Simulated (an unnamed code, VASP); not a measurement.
# TiTe2: VASP beside the unnamed code, part 2 of 3

One calculation is typed for both programs; each brings its own data sets. How far apart do they land? The cell is taken from a series of runs on this material, whose earlier steps may have relaxed, scaled, displaced or heated it; both programs get it as it stands.

VASP 6.6.1 and the unnamed code.

So far: The starting structure; the unnamed code: zone-centre phonons, PBE, pair 1.

### 3. VASP: zone-centre phonons, PBE, pair 1

Level of this step: PBE, no spin polarisation; plane waves and PAW (Ti_sv, Te) (VASP).

The same cell, functional, mesh and smearing now go to VASP, with its own data sets.

Lines of VASP's logs that name or quote its potential files are left out.

File INCAR:

```
SYSTEM = TiTe2
PREC = Accurate
ENCUT = 500
EDIFF = 1E-08
NELM = 120
ISMEAR = 0
SIGMA = 0.01
LREAL = .FALSE.
ALGO = Normal
GGA = PE
NBANDS = 18
LASPH = .TRUE.
LORBIT = 11
LWAVE = .FALSE.
LCHARG = .FALSE.
ISIF = 2
IBRION = 8
GGA_COMPAT = .FALSE.
NELMDL = -8
KPAR = 2
```

File POSCAR:

```
TiTe2
1.0
    3.7478685862      0.0000000000      0.0000000000
   -1.8739342931      3.1483769234      0.0000000000
    0.0000000000      0.0000000000     31.0000000000
Ti Te
1 2
Direct
    0.3292985663      0.6585971326      0.3225806452
    0.6686840502      0.3373681004      0.3807734501
    0.6686840502      0.3373681004      0.2643878403
```

File KPOINTS:

```
Automatic mesh
0
Gamma
12 12 1
0 0 0
```

Potentials, in the order of the species: Ti_sv and Te (PBE family, release 64).

Started as:

```console
$ mpirun -np 2 vasp_std
```

Numbers of over 12 decimals in the logs are rounded to 6 here.

What it wrote:

```text
[banner, memory and clock lines left out]
running    2 mpi-ranks, on    1 nodes
 distrk:  each k-point on    1 cores,    2 groups
 distr:  one band on    1 cores,    1 groups

 POSCAR found type information on POSCAR TiTe
 POSCAR found :  2 types and       3 ions
 LDA part: xc-table for (Slater+PW92), standard interpolation
 POSCAR, INCAR and KPOINTS ok, starting setup
 FFT: planning ... GRIDC
 FFT: planning ... GRID_SOFT
 FFT: planning ... GRID
 WAVECAR not read
 entering main loop
       N       E                     dE             d eps       ncg     rms          rms(c)
DAV:   1     0.147382845337E+03    0.14738E+03   -0.98997E+03  1916   0.936E+02
DAV:   2     0.939828017956E+00   -0.14644E+03   -0.14345E+03  2110   0.221E+02
DAV:   3    -0.169085191382E+02   -0.17848E+02   -0.17752E+02  2862   0.703E+01
DAV:   4    -0.179854236334E+02   -0.10769E+01   -0.10725E+01  2148   0.167E+01
DAV:   5    -0.180943060588E+02   -0.10888E+00   -0.10878E+00  2390   0.418E+00
DAV:   6    -0.180953661895E+02   -0.10601E-02   -0.10600E-02  2126   0.533E-01
DAV:   7    -0.180954014619E+02   -0.35272E-04   -0.35271E-04  2384   0.867E-02
DAV:   8    -0.180954017552E+02   -0.29334E-06   -0.29320E-06  2142   0.871E-03    0.121E+01
DAV:   9    -0.185729750694E+02   -0.47757E+00   -0.39362E+01  1808   0.393E+01    0.165E+01
DAV:  10    -0.164286959486E+02    0.21443E+01   -0.47363E+01  2024   0.386E+01    0.657E+00
DAV:  11    -0.159649276335E+02    0.46377E+00   -0.14900E+00  1786   0.851E+00    0.293E+00
DAV:  12    -0.158764629163E+02    0.88465E-01   -0.10359E+00  2222   0.664E+00    0.154E+00
DAV:  13    -0.158735602165E+02    0.29027E-02   -0.28004E-01  1764   0.410E+00    0.971E-01
DAV:  14    -0.158639786591E+02    0.95816E-02   -0.66057E-02  1690   0.197E+00    0.228E-01
[...]
DAV:  26    -0.158639708248E+02   -0.28922E-05   -0.86578E-08  1552   0.142E-03    0.405E-04
DAV:  27    -0.158639723733E+02   -0.15485E-05   -0.30481E-08  1604   0.772E-04    0.494E-04
DAV:  28    -0.158639730785E+02   -0.70517E-06   -0.83425E-09  1362   0.410E-04    0.570E-04
DAV:  29    -0.158639733904E+02   -0.31196E-06   -0.21660E-09  1420   0.323E-04    0.319E-04
DAV:  30    -0.158639736309E+02   -0.24047E-06   -0.25304E-09  1394   0.293E-04    0.514E-05
DAV:  31    -0.158639736724E+02   -0.41487E-07    0.54935E-10  1062   0.922E-05    0.706E-05
DAV:  32    -0.158639736864E+02   -0.13983E-07    0.69919E-10   946   0.599E-05    0.335E-05
DAV:  33    -0.158639736912E+02   -0.48012E-08    0.78384E-10   882   0.407E-05
   1 F= -.15863974E+02 E0= -.15863900E+02  d E =-.146990E-03
 Linear response reoptimize wavefunctions to high precision
DAV:   1    -0.158639736923E+02   -0.11428E-08    0.80667E-10  1076   0.181E-05
DAV:   2    -0.158639736923E+02    0.40018E-10    0.82005E-10   882   0.794E-06
 Linear response DOF=           6
 Linear response progress:
  Degree of freedom:   1/  6
       N       E                     dE             d eps       ncg     rms          rms(c)
RMM:   1    -0.738573928706E+00   -0.73857E+00    0.91266E+00  2702   0.131E+02
RMM:   2    -0.700421704947E+00    0.38152E-01   -0.35932E-01  4410   0.468E+00    0.214E-01
RMM:   3    -0.697970601619E+00    0.24511E-02   -0.22072E-02  4996   0.962E-01    0.111E-01
RMM:   4    -0.698429036576E+00   -0.45843E-03   -0.16750E-02  5614   0.481E-01    0.409E-02
RMM:   5    -0.699853144957E+00   -0.14241E-02   -0.94019E-04  5827   0.158E-01    0.188E-02
RMM:   6    -0.700401298612E+00   -0.54815E-03   -0.27540E-04  5576   0.730E-02    0.150E-02
RMM:   7    -0.700428075745E+00   -0.26777E-04   -0.51219E-05  5516   0.367E-02    0.295E-03
RMM:   8    -0.700409726301E+00    0.18349E-04   -0.25301E-05  6212   0.159E-02    0.122E-03
RMM:   9    -0.700441939271E+00   -0.32213E-04   -0.18348E-05  6368   0.734E-03    0.263E-04
RMM:  10    -0.700443041256E+00   -0.11020E-05   -0.18489E-05  6638   0.363E-03    0.210E-04
RMM:  11    -0.700450844329E+00   -0.78031E-05   -0.16413E-05  6188   0.222E-03    0.618E-05
[...]
N       E                     dE             d eps       ncg     rms          rms(c)
RMM:   1    -0.739270441937E+00   -0.73927E+00    0.84290E+00  1567   0.131E+02
RMM:   2    -0.703130126159E+00    0.36140E-01   -0.35938E-01  2564   0.468E+00    0.203E-01
RMM:   3    -0.700711259721E+00    0.24189E-02   -0.21317E-02  2916   0.948E-01    0.109E-01
RMM:   4    -0.701376162780E+00   -0.66490E-03   -0.16357E-02  3075   0.500E-01    0.954E-02
RMM:   5    -0.701714941948E+00   -0.33878E-03   -0.10859E-03  3010   0.201E-01    0.360E-02
RMM:   6    -0.702938470214E+00   -0.12235E-02   -0.27942E-04  3216   0.857E-02    0.120E-02
RMM:   7    -0.703248453579E+00   -0.30998E-03   -0.67488E-05  3444   0.399E-02    0.540E-03
RMM:   8    -0.703088967696E+00    0.15949E-03   -0.14395E-05  3571   0.182E-02    0.137E-03
RMM:   9    -0.703075882553E+00    0.13085E-04   -0.43331E-06  3685   0.906E-03    0.882E-04
RMM:  10    -0.703091796783E+00   -0.15914E-04   -0.11331E-06  3684   0.402E-03    0.360E-04
RMM:  11    -0.703102983189E+00   -0.11186E-04   -0.76686E-07  3564   0.227E-03    0.902E-05
RMM:  12    -0.703107393384E+00   -0.44102E-05   -0.56042E-07  3715   0.134E-03    0.111E-04
RMM:  13    -0.703103416371E+00    0.39770E-05   -0.41225E-07  3546   0.879E-04    0.290E-05
[...]
RMM:  11    -0.735598352707E+00   -0.17132E-05   -0.13554E-05  3382   0.460E-03    0.279E-04
RMM:  12    -0.735593525662E+00    0.48270E-05   -0.11194E-05  3432   0.362E-03    0.114E-04
RMM:  13    -0.735589938094E+00    0.35876E-05   -0.84716E-06  3371   0.294E-03    0.114E-04
RMM:  14    -0.735592134251E+00   -0.21962E-05   -0.68944E-06  3266   0.253E-03    0.651E-05
RMM:  15    -0.735593722794E+00   -0.15885E-05   -0.54029E-06  3391   0.207E-03    0.113E-04
RMM:  16    -0.735594041859E+00   -0.31906E-06   -0.40048E-06  3563   0.171E-03    0.259E-04
RMM:  17    -0.735593856665E+00    0.18519E-06   -0.31201E-06  3184   0.153E-03    0.311E-04
RMM:  18    -0.735593603776E+00    0.25289E-06   -0.24025E-06  3344   0.130E-03    0.324E-04
RMM:  19    -0.735593536268E+00    0.67509E-07   -0.21604E-06  3298   0.111E-03    0.350E-04
RMM:  20    -0.735593624229E+00   -0.87961E-07   -0.18026E-06  3439   0.970E-04    0.365E-04
 first order change of Fermi-energy  -0.16809E-03
 force on displaced ion       1 direction 3 :   0.000  -0.001 -10.175
 Linear response progress:
  Degree of freedom:   4/  6
       N       E                     dE             d eps       ncg     rms          rms(c)
RMM:   1    -0.418307329806E-01   -0.41831E-01    0.14744E-02  6426   0.104E+00
RMM:   2    -0.408472321920E-01    0.98350E-03   -0.36122E-03  5471   0.324E-01    0.900E-02
RMM:   3    -0.411181121267E-01   -0.27088E-03   -0.77258E-04  6071   0.129E-01    0.507E-02
RMM:   4    -0.412372107878E-01   -0.11910E-03   -0.13705E-04  6588   0.536E-02    0.354E-02
RMM:   5    -0.414613348516E-01   -0.22412E-03   -0.48498E-05  5586   0.394E-02    0.377E-03
RMM:   6    -0.414601169260E-01    0.12179E-05   -0.10784E-05  6620   0.175E-02    0.367E-03
RMM:   7    -0.414597503532E-01    0.36657E-06   -0.47224E-06  6230   0.827E-03    0.231E-03
RMM:   8    -0.414589264929E-01    0.82386E-06   -0.22275E-07  6373   0.425E-03    0.681E-04
RMM:   9    -0.414593819153E-01   -0.45542E-06   -0.18036E-06  6929   0.201E-03    0.264E-04
RMM:  10    -0.414595353042E-01   -0.15339E-06    0.63154E-07  7142   0.862E-04    0.145E-04
RMM:  11    -0.414596763264E-01   -0.14102E-06   -0.13088E-06  7071   0.439E-04    0.432E-05
RMM:  12    -0.414596725818E-01    0.37446E-08    0.57570E-07  7148   0.228E-04    0.168E-05
RMM:  13    -0.414596906007E-01   -0.18019E-07   -0.42539E-07  7289   0.118E-04    0.106E-05
RMM:  14    -0.414597012690E-01   -0.10668E-07    0.14341E-07  7103   0.636E-05    0.284E-06
RMM:  15    -0.414596990259E-01    0.22431E-08   -0.14085E-07  7308   0.342E-05    0.152E-06
RMM:  16    -0.414597029228E-01   -0.38970E-08    0.40745E-08  6995   0.184E-05    0.917E-07
 first order change of Fermi-energy  -0.15325E-03
 force on displaced ion       2 direction 1 :  -1.325   0.011  -0.003
 Linear response progress:
  Degree of freedom:   5/  6
       N       E                     dE             d eps       ncg     rms          rms(c)
RMM:   1    -0.410787090885E-01   -0.41079E-01    0.11787E-02  3714   0.101E+00
RMM:   2    -0.401447632369E-01    0.93395E-03   -0.35355E-03  3199   0.316E-01    0.770E-02
RMM:   3    -0.403728394644E-01   -0.22808E-03   -0.76735E-04  3499   0.123E-01    0.458E-02
RMM:   4    -0.404598216588E-01   -0.86982E-04   -0.13148E-04  3507   0.616E-02    0.347E-02
RMM:   5    -0.405208091954E-01   -0.60988E-04   -0.53317E-05  3203   0.472E-02    0.304E-02
RMM:   6    -0.406410626500E-01   -0.12025E-03   -0.19451E-05  3056   0.373E-02    0.397E-03
RMM:   7    -0.406452758462E-01   -0.42132E-05   -0.90522E-06  3957   0.158E-02    0.287E-03
RMM:   8    -0.406401990766E-01    0.50768E-05   -0.21149E-06  3972   0.578E-03    0.110E-03
RMM:   9    -0.406402334010E-01   -0.34324E-07   -0.57705E-07  3990   0.258E-03    0.272E-04
RMM:  10    -0.406407548534E-01   -0.52145E-06   -0.17842E-06  4057   0.120E-03    0.149E-04
RMM:  11    -0.406409526066E-01   -0.19775E-06    0.11696E-06  4053   0.619E-04    0.534E-05
RMM:  12    -0.406410660531E-01   -0.11345E-06   -0.12965E-07  4202   0.320E-04    0.248E-05
RMM:  13    -0.406410626678E-01    0.33854E-08    0.38462E-07  4136   0.167E-04    0.106E-05
RMM:  14    -0.406410873122E-01   -0.24644E-07   -0.13636E-07  4208   0.916E-05    0.672E-06
RMM:  15    -0.406410901977E-01   -0.28855E-08    0.10971E-07  3884   0.553E-05    0.550E-06
RMM:  16    -0.406410749990E-01    0.15199E-07   -0.49511E-08  4065   0.300E-05    0.287E-06
RMM:  17    -0.406410924159E-01   -0.17417E-07    0.33313E-08  3730   0.270E-05    0.343E-06
RMM:  18    -0.406410911483E-01    0.12676E-08    0.12629E-08  3900   0.123E-05    0.186E-06
 first order change of Fermi-energy   0.25261E+00
 force on displaced ion       2 direction 2 :  -0.000  -1.642   0.093
 Linear response progress:
  Degree of freedom:   6/  6
       N       E                     dE             d eps       ncg     rms          rms(c)
RMM:   1    -0.833370981008E-01   -0.83337E-01    0.37218E-02  3636   0.123E+00
RMM:   2    -0.820845142637E-01    0.12526E-02   -0.48246E-03  3376   0.343E-01    0.115E-01
RMM:   3    -0.822940565801E-01   -0.20954E-03   -0.10058E-03  3017   0.227E-01    0.129E-01
RMM:   4    -0.821098115867E-01    0.18424E-03   -0.40918E-04  2989   0.166E-01    0.517E-02
RMM:   5    -0.821420931869E-01   -0.32282E-04   -0.13612E-04  3718   0.627E-02    0.348E-02
RMM:   6    -0.821850523787E-01   -0.42959E-04   -0.29542E-05  3495   0.372E-02    0.110E-02
RMM:   7    -0.821853469320E-01   -0.29455E-06   -0.12612E-05  3846   0.188E-02    0.562E-03
RMM:   8    -0.821852233936E-01    0.12354E-06   -0.57276E-07  3973   0.942E-03    0.287E-03
RMM:   9    -0.821867646313E-01   -0.15412E-05   -0.17491E-06  3832   0.479E-03    0.686E-04
RMM:  10    -0.821874832629E-01   -0.71863E-06   -0.25524E-06  4006   0.218E-03    0.581E-04
RMM:  11    -0.821885762182E-01   -0.10930E-05    0.44577E-07  3945   0.112E-03    0.196E-04
RMM:  12    -0.821892022853E-01   -0.62607E-06   -0.26288E-07  3708   0.673E-04    0.107E-04
RMM:  13    -0.821897884816E-01   -0.58620E-06   -0.30312E-07  3683   0.431E-04    0.658E-05
RMM:  14    -0.821902635575E-01   -0.47508E-06   -0.37555E-07  3694   0.292E-04    0.556E-05
RMM:  15    -0.821904354869E-01   -0.17193E-06   -0.34708E-07  3714   0.170E-04    0.148E-05
RMM:  16    -0.821904876407E-01   -0.52154E-07    0.25470E-08  4005   0.915E-05    0.219E-05
RMM:  17    -0.821904972241E-01   -0.95833E-08   -0.46196E-08  3748   0.663E-05    0.112E-05
 first order change of Fermi-energy   0.46425E+00
 force on displaced ion       2 direction 3 :  -0.000   0.118  -7.651
 Linear response finished
```

Parts of OUTCAR (step 3):

```text
ion  position               nearest neighbor table
   1  0.329  0.659  0.323-   3 2.79   3 2.79   2 2.79   2 2.79   3 2.80   2 2.80
   2  0.669  0.337  0.381-   1 2.79   1 2.79   1 2.80   3 3.61
   3  0.669  0.337  0.264-   1 2.79   1 2.79   1 2.80   2 3.61

  LATTYP: Found a base centered orthorhombic cell.
 ALAT       =     3.7478685862
 B/A-ratio  =     1.6800892833
 C/A-ratio  =     8.2713679221

 Subroutine GETGRP returns: Found  4 space group operations
 (whereof  2 operations were pure point group operations)

The static configuration has the point symmetry C_1h.
 The point group associated with its full space group is C_2v.

 Found     43 irreducible k-points:

   k-points           NKPTS =     43   k-points in BZ     NKDIM =     43   number of bands    NBANDS=     18

   dimension x,y,z NGX =    28 NGY =   28 NGZ =  240
   dimension x,y,z NGXF=    56 NGYF=   56 NGZF=  480

   ENCUT  =  500.0 eV  36.75 Ry    6.06 a.u.   6.83  6.68 56.52*2*pi/ulx,y,z

   NELECT =      24.0000    total number of electrons

 k-points in reciprocal lattice and weights: Automatic mesh
   0.00000000  0.00000000  0.00000000       0.007
   0.08333333 -0.00000000  0.00000000       0.028
   0.16666667 -0.00000000  0.00000000       0.028
   0.25000000 -0.00000000  0.00000000       0.028
   0.33333333 -0.00000000  0.00000000       0.028
   0.41666667 -0.00000000  0.00000000       0.028
   0.50000000 -0.00000000  0.00000000       0.014
   0.00000000  0.08333333  0.00000000       0.014
   0.08333333  0.08333333  0.00000000       0.028
[...]
0.16666667  0.41666667  0.00000000       0.014
   0.00000000  0.50000000  0.00000000       0.007

 average (electrostatic) potential at core
       1 -83.7912       2 -96.3396       3 -96.3396

  Total        0.4604134      1.0940439      0.0379903      0.0000000      0.0000000      0.0000000
  in kB        2.0166278      4.7919533      0.1663988      0.0000000      0.0000000      0.0000000
  external PRESSURE =       2.3249933 kB  Pullay stress =       0.0000000 kB

  energy-cutoff  :      500.00
  volume of cell :      365.79
      direct lattice vectors                 reciprocal lattice vectors
     3.747868586  0.000000000  0.000000000     0.266818320  0.158811989  0.000000000
    -1.873934293  3.148376923  0.000000000     0.000000000  0.317623977  0.000000000
     0.000000000  0.000000000 31.000000000     0.000000000  0.000000000  0.032258065

 POSITION                                       TOTAL-FORCE (eV/Angst)
 -----------------------------------------------------------------------------------
     -0.00000      2.07351     10.00000         0.000000     -0.001094      0.000000
      1.87393      1.06216     11.80398        -0.000000      0.000547      0.014032
      1.87393      1.06216      8.19602        -0.000000      0.000547     -0.014032
 -----------------------------------------------------------------------------------
    total drift:                                0.000000      0.000042     -0.000019

 Eigenvectors and eigenvalues of the dynamical matrix
 ----------------------------------------------------

   1 f  =    7.855329 THz    49.356488 2PiTHz  262.025573 cm-1    32.487016 meV
             X         Y         Z           dx          dy          dz
     -0.000000  2.073512 10.000000     0.000000    0.000000    0.917447
      1.873934  1.062162 11.803977     0.000000    0.000073   -0.281329
      1.873934  1.062162  8.196023    -0.000000   -0.000073   -0.281329

   2 f  =    4.803159 THz    30.179136 2PiTHz  160.216126 cm-1    19.864259 meV
             X         Y         Z           dx          dy          dz
     -0.000000  2.073512 10.000000     0.000000   -0.880813   -0.000000
      1.873934  1.062162 11.803977     0.000000    0.269836   -0.198174
      1.873934  1.062162  8.196023    -0.000000    0.269836    0.198174

   3 f  =    4.386434 THz    27.560778 2PiTHz  146.315692 cm-1    18.140826 meV
             X         Y         Z           dx          dy          dz
     -0.000000  2.073512 10.000000    -0.000000   -0.257036   -0.000000
      1.873934  1.062162 11.803977    -0.000000    0.078989    0.678769
      1.873934  1.062162  8.196023     0.000000    0.078989   -0.678769

   4 f  =    3.495615 THz    21.963596 2PiTHz  116.601160 cm-1    14.456695 meV
             X         Y         Z           dx          dy          dz
     -0.000000  2.073512 10.000000     0.939777    0.000000   -0.000000
      1.873934  1.062162 11.803977    -0.241681    0.000000    0.000000
      1.873934  1.062162  8.196023    -0.241681    0.000000   -0.000000

   5 f  =    1.920538 THz    12.067096 2PiTHz   64.062253 cm-1     7.942704 meV
             X         Y         Z           dx          dy          dz
     -0.000000  2.073512 10.000000    -0.000000    0.000000   -0.000000
      1.873934  1.062162 11.803977     0.707107   -0.000000   -0.000000
      1.873934  1.062162  8.196023    -0.707107    0.000000   -0.000000

   6 f  =    1.640760 THz    10.309200 2PiTHz   54.729868 cm-1     6.785636 meV
             X         Y         Z           dx          dy          dz
     -0.000000  2.073512 10.000000    -0.000000    0.000000   -0.000246
      1.873934  1.062162 11.803977    -0.000000   -0.707107   -0.000584
      1.873934  1.062162  8.196023     0.000000    0.707107   -0.000584

   7 f/i=    0.001544 THz     0.009701 2PiTHz    0.051502 cm-1     0.006385 meV
             X         Y         Z           dx          dy          dz
     -0.000000  2.073512 10.000000     0.000000   -0.397620    0.000000
      1.873934  1.062162 11.803977     0.000000   -0.648806    0.000217
      1.873934  1.062162  8.196023     0.000000   -0.648806   -0.000217

   8 f/i=    0.003655 THz     0.022966 2PiTHz    0.121924 cm-1     0.015117 meV
             X         Y         Z           dx          dy          dz
     -0.000000  2.073512 10.000000     0.000000    0.000000    0.397859
      1.873934  1.062162 11.803977     0.000000   -0.000605    0.648732
      1.873934  1.062162  8.196023     0.000000    0.000605    0.648732

   9 f/i=    0.209751 THz     1.317903 2PiTHz    6.996534 cm-1     0.867459 meV
             X         Y         Z           dx          dy          dz
     -0.000000  2.073512 10.000000     0.341789    0.000000   -0.000000
      1.873934  1.062162 11.803977     0.664522    0.000000   -0.000000
      1.873934  1.062162  8.196023     0.664522    0.000000   -0.000000

 ELASTIC MODULI CONTR FROM IONIC RELAXATION (kBar)
 Direction    XX          YY          ZZ          XY          YZ          ZX
 --------------------------------------------------------------------------------
 XX         -36.6254     -8.8194    -90.8939      0.0000      0.0000      0.0000
 YY          -8.8194    -74.4363    -90.4479      0.0000      0.0000      0.0000
 ZZ         -90.8939    -90.4479   -290.5765      0.0000      0.0000      0.0000
 XY           0.0000      0.0000      0.0000    -42.1176      0.0000      0.0000
 YZ           0.0000      0.0000      0.0000      0.0000    -37.0915      0.0000
 ZX           0.0000      0.0000      0.0000      0.0000      0.0000    -44.5885
 --------------------------------------------------------------------------------
```

### 4. Differences

Known differences besides the potentials themselves: the unnamed code cuts the interaction across the vacuum, VASP repeats the sheet without a dipole correction; the data sets hold 44 valence electrons in the unnamed code (on its PAW soft_1 files) and 24 in VASP; the cutoff is 420 eV in the unnamed code and 500 eV in VASP. Total energies have different zeros and are not compared.

Compared:

```
             quantity  unnamed  VASP  difference
optical mode 1 (cm⁻¹)    55.0   54.7     +0.42 %
optical mode 2 (cm⁻¹)    64.2   64.1     +0.26 %
optical mode 3 (cm⁻¹)    89.7  116.6    -23.06 %
optical mode 4 (cm⁻¹)   146.1  146.3     -0.17 %
optical mode 5 (cm⁻¹)   159.9  160.2     -0.19 %
optical mode 6 (cm⁻¹)   262.1  262.0     +0.02 %
```

Modes are paired by rising frequency, not by their patterns, so a pair may set unlike modes beside each other; they are those without the splitting of longitudinal modes. Where the cell holds vacuum, a pressure given here is an average over it and none of the material.

[end of part 2 of 3]

[Lines on the potential files, build, host, timing and source positions are cut from VASP's logs without a mark.]

[Logs are printed without paths, hosts, clocks, repeated set-up lines and the standing remarks that a program may print on its own settings, such as how far it seeks lower states.]

[Hosts, paths, dates, database ids (printed as entryN), source tags and the programs' standing remarks are cut or masked in the printed files.]

[VASP runs that did not converge can be left out without a line of their own.]
